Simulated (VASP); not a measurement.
Input of a VASP 6.6.1 run:

The input POSCAR:

```
BiBH2
1.0
    3.8977541878      0.0000000000      0.0000000000
   -1.9488770939      3.3755541444      0.0000000000
    0.0000000000      0.0000000000     32.0000000000
B Bi H
1 1 2
Direct
    0.3333333333      0.6666666667      0.5098563335
    0.6666666667      0.3333333333      0.4893688621
    0.3333333333      0.6666666667      0.5475231939
    0.6666666667      0.3333333333      0.4332516107
```

File INCAR.step1:

```
SYSTEM = BiBH2
PREC = Accurate
ENCUT = 520
EDIFF = 1E-6
ISMEAR = 0
SIGMA = 0.02
LREAL = .FALSE.
LASPH = .TRUE.
NELM = 100
ALGO = Fast
ISIF = 2
LWAVE = .FALSE.
LCHARG = .TRUE.
LDIPOL = .TRUE.
IDIPOL = 3
DIPOL = 0.5 0.5 0.495
GGA = PE
IVDW = 12
NBANDS = 18
```

The input KPOINTS.step1:

```
regular mesh
0
G
  9 9 1
  0 0 0
```

File INCAR.step2:

```
SYSTEM = BiBH2
PREC = Accurate
ENCUT = 520
EDIFF = 1E-6
ISMEAR = -5
SIGMA = 0.02
LREAL = .FALSE.
LASPH = .TRUE.
NELM = 100
ALGO = Fast
ISIF = 2
LWAVE = .FALSE.
LCHARG = .FALSE.
LDIPOL = .TRUE.
IDIPOL = 3
DIPOL = 0.5 0.5 0.495
GGA = PE
IVDW = 12
LORBIT = 11
NEDOS = 1001
ICHARG = 11
```

File KPOINTS.step2:

```
regular mesh
0
G
  14 14 1
  0 0 0
```

Potentials or basis: VASP PAW PBE potentials, release 64 (B, Bi_d, H).

Command:

```console
$ cat potpaw_PBE.64/B/POTCAR potpaw_PBE.64/Bi_d/POTCAR potpaw_PBE.64/H/POTCAR > POTCAR
$ cp INCAR.step1 INCAR
$ cp KPOINTS.step1 KPOINTS
$ mpirun -np 1 vasp_std > vasp.out
$ cp INCAR.step2 INCAR
$ cp KPOINTS.step2 KPOINTS
$ mpirun -np 1 vasp_std > vasp.out
```

(1) Estimate the dispersion energy per atom.

Results:

(1) -0.092 eV.

The VASP run behind this (4 atoms in its input) took 2.9 min of wall time on one MPI rank of AMD EPYC 9R45 (Zen 5). The host was shared with other jobs.
